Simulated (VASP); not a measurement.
Given:

```xyz
2
Lattice="1.8149 -3.1750 0.0000 1.8149 3.1750 0.0000 0.0000 0.0000 5.5908" Properties=species:S:1:pos:R:3 pbc="T T T"
Dy     1.8149     1.0583     1.3977
Dy     1.8149    -1.0583     4.1931
```

These are PBE GGA, VASP's PBE PAW potentials (set 64) (plane waves; VASP) values and carry that method's errors. Run with 480 eV cut-off, 10×10×6 Γ-centred mesh, first-order Methfessel-Paxton smearing of 0.10 eV, potentials Dy_3.

The 4f electrons are frozen in the core of the lanthanide potential, so 4f levels, which can set the real gap, and their magnetism are missing.

Question: What does the run give for the energy per atom (σ→0), band gap (on the k-mesh) with the smallest direct gap where there is one?

Answer: 
| Property | Result |
|---|---|
| band gap (on the k-mesh) | none (metal, semimetal or under 0.01 eV) |
| energy per atom (σ→0) | -4.537 eV/atom |

The absolute energy has meaning only against runs of the same code, potentials and settings.

The compound is Dy in the hcp structure. This cell was strained or had an atom moved on purpose.
